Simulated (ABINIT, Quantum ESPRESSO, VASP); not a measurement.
**Code comparison for Be3Fe (P1, 4 atoms in the cell)**

Self-consistent single point.

```yaml
crystal:
  lattice:
    - [3.23900, 0.00000, 0.00000]
    - [0.00000, 3.23900, 0.00000]
    - [0.00000, 0.00000, 3.23900]
  atoms:
    - { symbol: Be, position: [0.00634, 0.49949, 0.49939] }
    - { symbol: Be, position: [0.49241, 0.00658, 0.50304] }
    - { symbol: Be, position: [0.49539, 0.50074, 0.99352] }
    - { symbol: Fe, position: [0.00586, 0.99318, 0.00404] }
```
(All three runs started spin-polarised and ended ferromagnetic, with the moment on Fe.)

Shared settings, as Quantum ESPRESSO writes them: occupations = smearing; smearing = gaussian; degauss = 0.0147 Ry; nspin = 2; K_POINTS = automatic 6 6 6 0 0 0. Potentials and cutoffs stand in the table.

| code | model | pressure (GPa) | largest force (eV/Å) | size of the net moment (μB/atom) | cutoff |
|---|---|---|---|---|---|
| VASP | LDA (PZ), VASP's LDA PAW potentials (set 64) | -8.75 | 0.535 | 0.34 | 300 eV |
| ABINIT | LDA (PW92), PAW (JTH v2.0 LDA PAW) | -9.74 | 0.541 | 0.36 | 30 Ha |
| Quantum ESPRESSO | LDA (PZ), PSlibrary ultrasoft (LDA) pseudopotentials | -8.47 | 0.546 | 0.34 | 55 Ry |

Size of the force on each atom (eV/Å): Sizes of forces hide their directions.

```tsv
code	Be1	Be2	Be3	Fe4
VASP	0.186	0.387	0.320	0.535
ABINIT	0.185	0.389	0.321	0.541
Quantum ESPRESSO	0.189	0.394	0.325	0.546
```

On VASP's run: with one magnetic atom in the cell only a parallel order is possible.

The spread over the programs that give each value: pressure within 1.27 GPa; largest force within 0.011 eV/Å; size of the net moment within 0.02 μB/atom.

The same LDA comes in different parametrisations, which differ slightly.

VASP's run is marked for a possible Pulay error in its stress at this cutoff; no cutoff test was made.

The starting cell comes from a database of computed structures (which also holds hypothetical and non-ambient phases and stackings), without a prior relaxation at this level. Its atoms were displaced at random from the sites of space group no. 221.

Left out of this page: unnamed code, GPAW and SIESTA (not drawn, or without a comparable value).
